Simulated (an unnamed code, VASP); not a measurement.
## Cross-check of Ir (Ir(110)) between VASP and the unnamed code

Wanted: the spread between two codes on one cell, functional and k mesh.

Main program and level: unnamed code; plane waves, with VASP 6.6.1 beside it; single point at PBE, single point at LDA and single point at PBE, spin-orbit coupling.

### 1. Set-up

The cell holds 7 atoms: 7 Ir. Its edges and angles: a = 3.840 Å, b = 2.715 Å, c = 32.146 Å, α = 90.0°, β = 90.0°, γ = 90.0°. Vacuum lies along c.

### 2. The unnamed code: single point, PBE

The unnamed code runs on its default PAW (the set named soft_2) files.

With cell and atoms fixed, the geometry can't cause a difference; cores, projectors, grids and the points listed under the comparison can.

Input file input.yaml:

```yaml
crystal:
  lattice:
    - [3.84, 0.0, 0.0]
    - [0.0, 2.7152900398, 0.0]
    - [0.0, 0.0, 32.1458701193]
  atoms:
    - { symbol: Ir, position: [0.0, 0.0, 0.3732983415] }
    - { symbol: Ir, position: [0.5, 0.5, 0.4155322276] }
    - { symbol: Ir, position: [0.0, 0.0, 0.4577661138] }
    - { symbol: Ir, position: [0.5, 0.5, 0.5] }
    - { symbol: Ir, position: [0.0, 0.0, 0.5422338862] }
    - { symbol: Ir, position: [0.5, 0.5, 0.5844677724] }
    - { symbol: Ir, position: [0.0, 0.0, 0.6267016585] }
hamiltonian:
  xc: pbe
  pseudopotentials: { kind: paw }
kpoints:
  mp_grid: { grid: [7, 9, 1] }
scf:
  occupations: { method: methfessel_paxton, width: 0.1 }
  n_extra_bands: 5
efield:
  axis: 3
  dipole_correction: true
  ramp_width: 0.04
output:
  forces: true
  eigenvalues: true
  write_density: true
  write_potential: true
  elf: true
  volumetric_format: npy
```

Started as:

```
$ dft run input.yaml --threads 4 --pin off --max-ram 9216MiB --backend cpu --events-out ev --progress --plain --runs-dir out
```

Numbers of over 12 decimals in the logs are rounded to 6 here.

The program printed:

```text
scf.n_extra_bands = 5 over 60 filled bands (N_el = 119.0): the run solves 65 bands
Engine: dft, aarch64-unknown-linux-gnu
Pseudopotentials: kind: paw
Pseudopotential: Ir, paw, valence charge 17, recommended cutoff 420 eV (normal), Ir.paw
Functional definition: PBE
  parameter kappa = 0.804
  parameter beta = 0.066725
  exchange = pbe_x(kappa = kappa, mu = beta*pi^2/3)
  correlation = pbe_c(beta = beta)
Crystal: 7 atoms, lattice volume = 335.176 Å³
Basis set: ecut = 420 eV, 6583 PW (Γ), exchange–correlation on 54×40×432 points (8 copies of the dense FFT grid, shifted against one another)
Bands: 65, of which v1, the nominal top of the filled ones, is band 60 counted from 1 (59 counted from 0)
Symmetry: 4 space group operations
k-points: 20 of 63
Non-local potential: Ir, projectors of the file, l = 0: 3, l = 1: 2, l = 2: 2, l = 3: 1
PAW form: soft (Blöchl's): semilocal exchange-correlation on the pseudo side does not see the compensation charge
PAW one-centre angular grid: Ir, 590 points (default); XC on 64 Gauss nodes
Initial density: superposition of atomic densities (neutral atoms: chi_scale 0, normalization atom), corrected by the library's trained network
Initial wavefunctions: pseudopotential atomic-orbital guess
Functional: x = pbe(κ = 0.804, μ = 0.219515), c = pbe(β = 0.066725)
SCF iter   1: F=—  HF=-83543.245133 eV  |F-HF|=—  |Δ(HF+E_count)|=         —  Δρ=8.56e-3  dr2=1.75e0  ethr=1.77e-3  p=0.000 e·Å  D=2.61e-13 V/Å  ΔV_dip=-0.00 eV  dr2_dipole=4.05e-7  V_vac-E_F(+/−)=4.75/4.75 eV  ⟨swp⟩=8.0  Hψ=5902  notcnv=0
efield: sawtooth ramp at fractional position 0.9800 (placed from the atoms, in the widest stretch of the axis that holds none; the zero of the levels goes with the place), width 0.0400; the density the first Hamiltonian is built on has a dipole p = 0.000 e·Å; the dipole correction subtracts the counter field D = 2.61e-13 V/Å, which shifts the + side's vacuum level by -0.00 eV against the − side's; the planar-averaged density in the ramp window peaks in size at 3.0e-6 e/Å³
preconditioner: auto → LDOS  [metal: Δε(μ)=0.020 eV  Ē_g=4.355 eV  σ=0.100 eV  W_gap=0.16  n_scr=56 (ndim 8)  ℏωp=16.1 eV  f_vac=0.644  D(μ)=7.96/eV (n_scr^D=46)  β→1.0]
SCF iter   2: F=—  HF=-83543.212686 eV  |F-HF|=—  |Δ(HF+E_count)|=   3.24e-2  S|Δr|=    0.00e0  Δρ=3.49e-3  dr2=1.31e-1  ethr=1.47e-3  p=-0.000 e·Å  D=-1.27e-6 V/Å  ΔV_dip=0.00 eV  dr2_dipole=2.39e-6  V_vac-E_F(+/−)=5.10/5.10 eV  ⟨swp⟩=1.6  Hψ=1649  notcnv=0
SCF iter   3: F=—  HF=-83543.203891 eV  |F-HF|=—  |Δ(HF+E_count)|=   8.79e-3  S|Δr|=    0.00e0  Δρ=9.39e-4  dr2=1.82e-2  ethr=1.10e-4  p=0.000 e·Å  D=1.05e-6 V/Å  ΔV_dip=-0.00 eV  dr2_dipole=3.47e-7  V_vac-E_F(+/−)=5.02/5.02 eV  ⟨swp⟩=2.6  Hψ=1932  notcnv=0  defer=5
SCF iter   4: F=—  HF=-83543.203249 eV  |F-HF|=—  |Δ(HF+E_count)|=   6.42e-4  S|Δr|=    0.00e0  Δρ=3.51e-4  dr2=1.64e-3  ethr=1.53e-5  p=0.000 e·Å  D=1.78e-6 V/Å  ΔV_dip=-0.00 eV  dr2_dipole=1.16e-9  V_vac-E_F(+/−)=5.05/5.05 eV  ⟨swp⟩=2.1  Hψ=1755  notcnv=0  defer=5
SCF iter   5: F=—  HF=-83543.203160 eV  |F-HF|=—  |Δ(HF+E_count)|=   8.89e-5  S|Δr|=    0.00e0  Δρ=7.65e-5  dr2=2.72e-5  ethr=1.38e-6  p=0.000 e·Å  D=5.51e-7 V/Å  ΔV_dip=-0.00 eV  dr2_dipole=1.80e-10  V_vac-E_F(+/−)=5.06/5.06 eV  ⟨swp⟩=2.2  Hψ=1867  notcnv=0  defer=5
SCF iter   6: F=—  HF=-83543.203256 eV  |F-HF|=—  |Δ(HF+E_count)|=   9.61e-5  S|Δr|=    0.00e0  Δρ=3.01e-5  dr2=2.94e-6  ethr=2.28e-8  p=0.000 e·Å  D=2.13e-8 V/Å  ΔV_dip=-0.00 eV  dr2_dipole=2.37e-10  V_vac-E_F(+/−)=5.06/5.06 eV  ⟨swp⟩=3.2  Hψ=2917  notcnv=0  defer=3
SCF iter   7: F=—  HF=-83543.203257 eV  |F-HF|=—  |Δ(HF+E_count)|=   8.64e-7  S|Δr|=    0.00e0  Δρ=7.15e-6  dr2=4.64e-7  ethr=2.47e-9  p=-0.000 e·Å  D=-3.63e-8 V/Å  ΔV_dip=0.00 eV  dr2_dipole=1.45e-12  V_vac-E_F(+/−)=5.06/5.06 eV  ⟨swp⟩=2.8  Hψ=2566  notcnv=0  defer=3
SCF iter   8: F=-83543.203257 eV  HF=-83543.203257 eV  |F-HF|=2.30e-8  |Δ(HF+E_count)|=   1.78e-7  S|Δr|=    0.00e0  Δρ=3.11e-6  dr2=4.41e-8  ethr=8.40e-11  p=-0.000 e·Å  D=-1.39e-8 V/Å  ΔV_dip=0.00 eV  dr2_dipole=2.94e-14  V_vac-E_F(+/−)=5.06/5.06 eV  ⟨swp⟩=14.9  Hψ=11687  notcnv=0
SCF 1 converged in 8 iterations: F = -83543.203257 eV  dr2 = 4.41e-8
  greatest PAW one-centre occupation: 1.000 electrons in one spin orbital (limit 2), on the Ir atom at site 2 (counted from 0), in its partial waves of l = 0
WARN: The output density's exchange-correlation potential varies sharply where the density is thin. Do not read a vacuum level from v_tot or v_xc, or from such a field of the output density. On a cell that repeats whose density bears no net charge and no dipole along the vacuum's axis use v_es (v_loc + v_h of the components); under efield.dipole_correction with no amplitude use v_es + v_field, which holds any externa [...]
SCF converged after 8 iterations
Stability not checked: this state was not tested for a lower state beside it, because cold or Methfessel-Paxton smearing, or corrected tetrahedra, fill the levels in a way that the test cannot read (fill_not_monotonic; see scf.lower_state_search)
Free energy (F): -83543.203257 eV
Harris-Foulkes:  -83543.203257 eV  (|F-HF|=2.30e-8)
Internal energy: -83543.207372 eV  (E = F + TS)
E sigma→0 (E₀):  -83543.204286 eV
Entropy (-TS):   0.004114 eV (0.588 meV/atom)
Fermi energy:    4.026227 eV
Dipole field:    D = -0.000000 V/Å  (p = -0.000000 e·Å, saw-weighted, corrected)
Work function:   Φ+ = 5.0572 eV   Φ− = 5.0572 eV
Levels:          The Fermi level and band energies are counted from a zero that moves with the ramp; work functions are not
--- Per-component energies (eV) ---
  E_band       = -3119.783354
  E_kinetic    = 4351.694399
  E_local      = -334856.561024  (includes V_loc(G=0)·N_el)
  E_nonlocal   = 511.168674
  E_hartree    = 165294.548900
  E_xc         = -1869.253880
  E_vxc        = -2091.634199  (∫ρ·V_xc dr)
  E_paw        = -64564.097499  (= ΣΔE_a)
  E_vpaw       = -1623.631783  (= ΣTr[D̂ρ^β])
  E_aug_tail   = 0.000385  (compensation charges beyond the density's cutoff)
  E_efield     = 0.000000  (sawtooth field / dipole correction)
  E_vefield    = 0.000000  (∫n·V_field dr)
  E_ewald      = 147589.292673
  E_smearing   = 0.004114  (= −TS)
  E_closure    = -0.000000  (closes the sum)
  Σ components = -83543.203257   (vs F -83543.203257, Δ=0.00e0)
--- Forces (eV/Å), atoms counted from 1 ---
  atom   1  Ir     0.00000000     0.00000000     1.11527222
  atom   2  Ir     0.00000000    -0.00000000    -0.94741126
  atom   3  Ir     0.00000000    -0.00000000    -0.23204522
  atom   4  Ir     0.00000000    -0.00000000    -0.00000047
  atom   5  Ir     0.00000000     0.00000000     0.23204517
  atom   6  Ir     0.00000000     0.00000000     0.94741158
  atom   7  Ir     0.00000000    -0.00000000    -1.11527196
  max |Σ_I F_I| component: 5.11e-8 eV/Å
--- Band table (eV; the first three rows and the last of 20) ---
  k-point 0: bands = [... 56 lower, 3.0572, 3.2200, 3.3604, 3.4862, 4.1458, 4.3023, 4.5566, 4.5782, ... 1 higher]
  k-point 1: bands = [... 56 lower, 3.0766, 3.3783, 3.4700, 3.5217, 4.1075, 4.2258, 4.2826, 4.3545, ... 1 higher]
  k-point 2: bands = [... 56 lower, 3.2116, 3.3536, 3.4804, 3.6279, 3.9374, 4.0358, 4.3865, 4.6608, ... 1 higher]
  k-point 19: bands = [... 56 lower, 4.0582, 4.4476, 4.7228, 4.7613, 4.8362, 4.8594, 5.0723, 5.0893, ... 1 higher]
```

The job ended after 15 s (4 threads of Arm Neoverse V2, shared host; peak memory 0.95 GiB).

### 3. VASP: single point, PBE

The same cell, functional, mesh and smearing now go to VASP, with its own data sets and cutoff.

Lines of VASP's logs that name or quote its potential files are left out.

Input file INCAR:

```
SYSTEM = Ir
PREC = Normal
ENCUT = 350
EDIFF = 1E-06
NELM = 120
ISMEAR = 1
SIGMA = 0.1
LREAL = .FALSE.
ALGO = Normal
GGA = PE
NBANDS = 39
LORBIT = 11
LWAVE = .FALSE.
LCHARG = .FALSE.
KPAR = 4
IDIPOL = 3
LDIPOL = .TRUE.
DIPOL = 0.5 0.5 0.5
LVHAR = .TRUE.
LVACPOTAV = .TRUE.
```

Input file POSCAR:

```
Ir
1.0
    3.8400000000      0.0000000000      0.0000000000
    0.0000000000      2.7152900398      0.0000000000
    0.0000000000      0.0000000000     32.1458701193
Ir
7
Direct
    0.0000000000      0.0000000000      0.3732983415
    0.5000000000      0.5000000000      0.4155322276
    0.0000000000      0.0000000000      0.4577661138
    0.5000000000      0.5000000000      0.5000000000
    0.0000000000      0.0000000000      0.5422338862
    0.5000000000      0.5000000000      0.5844677724
    0.0000000000      0.0000000000      0.6267016585
```

Input file KPOINTS:

```
Automatic mesh
0
Gamma
7 9 1
0 0 0
```

The projector-augmented-wave data sets are Ir (PBE family, release 64).

Started as:

```
$ mpirun -np 4 vasp_std
```

The program printed:

```text
[banner, memory and clock lines left out]
running    4 mpi-ranks, on    1 nodes
 distrk:  each k-point on    1 cores,    4 groups
 distr:  one band on    1 cores,    1 groups

 POSCAR found type information on POSCAR Ir
 POSCAR found :  1 types and       7 ions
 LDA part: xc-table for (Slater+PW92), standard interpolation
 POSCAR, INCAR and KPOINTS ok, starting setup
 FFT: planning ... GRIDC
 FFT: planning ... GRID_SOFT
 FFT: planning ... GRID
 WAVECAR not read
 entering main loop
       N       E                     dE             d eps       ncg     rms          rms(c)
DAV:   1     0.478964474869E+03    0.47896E+03   -0.20172E+04  1568   0.975E+02
DAV:   2    -0.117769169270E+02   -0.49074E+03   -0.45509E+03  1721   0.361E+02
DAV:   3    -0.587454335806E+02   -0.46969E+02   -0.42432E+02  2083   0.988E+01
DAV:   4    -0.617220978142E+02   -0.29767E+01   -0.27553E+01  2142   0.261E+01
DAV:   5    -0.618342905219E+02   -0.11219E+00   -0.10900E+00  2243   0.405E+00    0.349E+01
DAV:   6    -0.595860352591E+02    0.22483E+01   -0.10677E+01  2284   0.263E+01    0.202E+01
DAV:   7    -0.895247601055E+02   -0.29939E+02   -0.11806E+02  2711   0.104E+02    0.452E+01
DAV:   8    -0.676642949244E+02    0.21860E+02   -0.26671E+01  2550   0.432E+01    0.250E+01
DAV:   9    -0.604024473875E+02    0.72618E+01   -0.23364E+01  2481   0.490E+01    0.134E+01
DAV:  10    -0.579894695908E+02    0.24130E+01   -0.83296E+00  2522   0.233E+01    0.262E+00
DAV:  11    -0.580458701289E+02   -0.56401E-01   -0.10826E+00  2244   0.765E+00    0.254E+00
DAV:  12    -0.580055331981E+02    0.40337E-01   -0.14679E-01  2368   0.411E+00    0.178E+00
DAV:  13    -0.580028072545E+02    0.27259E-02   -0.15546E-02  2333   0.101E+00    0.139E+00
DAV:  14    -0.580116659703E+02   -0.88587E-02   -0.20210E-02  2422   0.128E+00    0.128E+00
[...]
DAV:  24    -0.580001359128E+02   -0.10099E-04   -0.92872E-07  1032   0.490E-03    0.854E-03
DAV:  25    -0.580001531772E+02   -0.17264E-04   -0.23274E-06  1165   0.112E-02    0.181E-03
DAV:  26    -0.580001585767E+02   -0.53995E-05   -0.75721E-07  1026   0.512E-03    0.154E-03
DAV:  27    -0.580001620747E+02   -0.34980E-05   -0.18710E-07   843   0.301E-03    0.197E-03
DAV:  28    -0.580001674198E+02   -0.53451E-05   -0.22768E-07   945   0.313E-03    0.161E-03
DAV:  29    -0.580001689984E+02   -0.15787E-05   -0.66620E-08   801   0.175E-03    0.233E-03
DAV:  30    -0.580001703355E+02   -0.13371E-05   -0.47257E-08   850   0.162E-03    0.131E-03
DAV:  31    -0.580001710418E+02   -0.70624E-06   -0.35599E-08   794   0.118E-03
|                                                                             |
|           W    W    AA    RRRRR   N    N  II  N    N   GGGG   !!!           |
|           W    W   A  A   R    R  NN   N  II  NN   N  G    G  !!!           |
|           W    W  A    A  R    R  N N  N  II  N N  N  G       !!!           |
|           W WW W  AAAAAA  RRRRR   N  N N  II  N  N N  G  GGG   !            |
|           WW  WW  A    A  R   R   N   NN  II  N   NN  G    G                |
|           W    W  A    A  R    R  N    N  II  N    N   GGGG   !!!           |
|                                                                             |
|     Did not find any points to average over, which means that no vacuum     |
|     field-free region was found. Please increase the size of  your cell     |
|     in the dimension of the dipole correction to obtain accurate            |
|     workfunction values.                                                    |
|                                                                             |

   1 F= -.58000171E+02 E0= -.58001574E+02  d E =0.420853E-02
```

OUTCAR, selected parts (step 3):

```text
ion  position               nearest neighbor table
   1  0.000  0.000  0.373-   3 2.72   2 2.72   2 2.72   2 2.72   2 2.72
   2  0.500  0.500  0.416-   1 2.72   1 2.72   1 2.72   1 2.72   3 2.72   3 2.72   3 2.72   3 2.72
                             4 2.72
   3  0.000  0.000  0.458-   1 2.72   2 2.72   2 2.72   2 2.72   2 2.72   4 2.72   4 2.72   4 2.72
                             4 2.72   5 2.72
   4  0.500  0.500  0.500-   3 2.72   5 2.72   3 2.72   5 2.72   3 2.72   5 2.72   3 2.72   5 2.72
                             2 2.72   6 2.72
   5  0.000  0.000  0.542-   7 2.72   6 2.72   4 2.72   4 2.72   6 2.72   4 2.72   6 2.72   4 2.72
                             6 2.72   3 2.72
   6  0.500  0.500  0.584-   7 2.72   7 2.72   7 2.72   7 2.72   5 2.72   5 2.72   5 2.72   5 2.72
                             4 2.72
   7  0.000  0.000  0.627-   5 2.72   6 2.72   6 2.72   6 2.72   6 2.72

  LATTYP: Found a simple orthorhombic cell.
 ALAT       =     2.7152900398
 B/A-ratio  =     1.4142135624
 C/A-ratio  =    11.8388347647

 Subroutine GETGRP returns: Found  8 space group operations
 (whereof  8 operations were pure point group operations)

The static configuration has the point symmetry D_2h.

 Found     20 irreducible k-points:

   k-points           NKPTS =     20   k-points in BZ     NKDIM =     20   number of bands    NBANDS=     39

   dimension x,y,z NGX =    18 NGY =   12 NGZ =  150
   dimension x,y,z NGXF=    36 NGYF=   24 NGZF=  300

   ENCUT  =  350.0 eV  25.72 Ry    5.07 a.u.   5.86  4.14 49.04*2*pi/ulx,y,z

   NELECT =      63.0000    total number of electrons

 k-points in reciprocal lattice and weights: Automatic mesh
   0.00000000  0.00000000  0.00000000       0.016
   0.14285714  0.00000000  0.00000000       0.032
   0.28571429  0.00000000  0.00000000       0.032
   0.42857143  0.00000000  0.00000000       0.032
   0.00000000  0.11111111  0.00000000       0.032
   0.14285714  0.11111111  0.00000000       0.063
   0.28571429  0.11111111  0.00000000       0.063
   0.42857143  0.11111111  0.00000000       0.063
   0.00000000  0.22222222  0.00000000       0.032
[...]
0.28571429  0.44444444  0.00000000       0.063
   0.42857143  0.44444444  0.00000000       0.063

 dipolmoment           0.000000      0.000000     -0.000000 electrons x Angstroem

 average (electrostatic) potential at core
       1 -58.7214       2 -59.5525       3 -59.6413       4 -59.5375       5 -59.6413
       6 -59.5525       7 -58.7214

 E-fermi :  -0.5375

 k-point     1 :       0.0000    0.0000    0.0000
  band No.  band energies     occupation
    ...
     28      -1.6383      2.00000
     29      -1.4990      2.00000
     30      -1.3441      2.00000
     31      -1.1979      2.00000
     32      -1.0706      2.00000
     33      -0.4161     -0.07088
     34      -0.2666     -0.00086
     35      -0.0075     -0.00000
     36       0.0058     -0.00000
     37       0.2197     -0.00000
    ...

 k-point     2 :       0.1429    0.0000    0.0000
  band No.  band energies     occupation
    ...
     29      -1.4909      2.00000
     30      -1.3712      2.00000
     31      -0.9836      2.00000
     32      -0.8070      2.00093
     33      -0.6585      2.07084
     34      -0.3820     -0.05028
     35      -0.0370     -0.00000
     36       0.0824     -0.00000
     37       0.1129     -0.00000
     38       0.6253     -0.00000
    ...

 k-point     3 :       0.2857    0.0000    0.0000
  band No.  band energies     occupation
    ...
     29      -1.2437      2.00000
     30      -1.1326      2.00000
     31      -1.0498      2.00000
     32      -0.7871      2.00236
     33      -0.6742      2.06582
     34      -0.2950     -0.00321
     35      -0.1268     -0.00000
     36      -0.0368     -0.00000
     37       0.1557     -0.00000
     38       0.2091     -0.00000
    ...

  Total       -2.0947498     -2.3482300     -3.1132986      0.0000000      0.0000000      0.0000000
  in kB      -10.0131359    -11.2247990    -14.8819118      0.0000000      0.0000000      0.0000000
  external PRESSURE =     -12.0399489 kB  Pullay stress =       0.0000000 kB

  energy-cutoff  :      350.00
  volume of cell :      335.18
      direct lattice vectors                 reciprocal lattice vectors
     3.840000000  0.000000000  0.000000000     0.260416667  0.000000000  0.000000000
     0.000000000  2.715290040  0.000000000     0.000000000  0.368284782  0.000000000
     0.000000000  0.000000000 32.145870119     0.000000000  0.000000000  0.031108195

 POSITION                                       TOTAL-FORCE (eV/Angst)
 -----------------------------------------------------------------------------------
      0.00000      0.00000     12.00000         0.000000      0.000000      1.080296
      1.92000      1.35765     13.35765         0.000000      0.000000     -0.967562
      0.00000      0.00000     14.71529         0.000000      0.000000     -0.233824
      1.92000      1.35765     16.07294         0.000000      0.000000     -0.000000
      0.00000      0.00000     17.43058         0.000000      0.000000      0.233824
      1.92000      1.35765     18.78823         0.000000      0.000000      0.967562
      0.00000      0.00000     20.14587         0.000000      0.000000     -1.080296
 -----------------------------------------------------------------------------------
    total drift:                               -0.000000     -0.000000     -0.000000

  FREE ENERGIE OF THE ION-ELECTRON SYSTEM (eV)
  ---------------------------------------------------
  free  energy   TOTEN  =       -58.0001710418 eV

  energy  without entropy=      -58.0043795749  energy(sigma->0) =      -58.00157389

 vacuum level on the upper side and lower side of the slab         4.522         4.522

 total charge
# of ion       s       p       d       tot
------------------------------------------
    1        0.633   0.432   6.943   8.008
    2        0.666   0.697   6.903   8.266
    3        0.673   0.733   6.967   8.373
    4        0.673   0.726   6.994   8.393
    5        0.673   0.733   6.967   8.373
    6        0.666   0.697   6.903   8.266
    7        0.633   0.432   6.943   8.008
--------------------------------------------------
tot          4.618   4.448  48.621  57.688

[... 3 further parts left out ...]
```

This run has no spin polarisation. Its electron count is odd, so without a moment it is a metal by construction.

### 4. Differences

Known differences besides the PAW data sets themselves: the data sets hold 119 valence electrons in the unnamed code (default PAW (the set named soft_2) files) and 63 in VASP; the cutoff is 420 eV in the unnamed code and 350 eV in VASP (PREC = Normal); VASP leaves aspherical gradient terms in its spheres out (LASPH is not set), the unnamed code keeps them. Total energies have different zeros and are not compared.

The two programs side by side:

| quantity | unnamed code | VASP | difference |
| --- | --- | --- | --- |
| work function, lower of the two faces (eV) | 5.06 | 5.06 | 0.00 |
| work function, higher of the two faces (eV) | 5.06 | 5.06 | 0.00 |

Forces (eV/Å; atoms numbered as in POSCAR):

| atom | unnamed code x, y, z | VASP x, y, z |
| --- | --- | --- |
| Ir1 | 0.000, 0.000, 1.115 | 0.000, 0.000, 1.080 |
| Ir2 | 0.000, 0.000, -0.947 | 0.000, 0.000, -0.968 |
| Ir3 | 0.000, 0.000, -0.232 | 0.000, 0.000, -0.234 |
| Ir4 | 0.000, 0.000, 0.000 | 0.000, 0.000, 0.000 |
| Ir5 | 0.000, 0.000, 0.232 | 0.000, 0.000, 0.234 |
| Ir6 | 0.000, 0.000, 0.947 | 0.000, 0.000, 0.968 |
| Ir7 | 0.000, 0.000, -1.115 | 0.000, 0.000, -1.080 |

The forces differ by 12 meV/Å r.m.s., which is 2.8 % of the r.m.s. force of 0.45 eV/Å (both taken over all components).

(Part 1 of 2 ends here.)

[Lines on the potential files, build, host, timing and source positions are cut from VASP's logs without a mark.]

[Logs are printed without paths, hosts, clocks, repeated set-up lines and the standing remarks that a program may print on its own settings, such as how far it seeks lower states.]

[Hosts, paths, dates, database ids (printed as entryN), source tags and the programs' standing remarks are cut or masked in the printed files.]
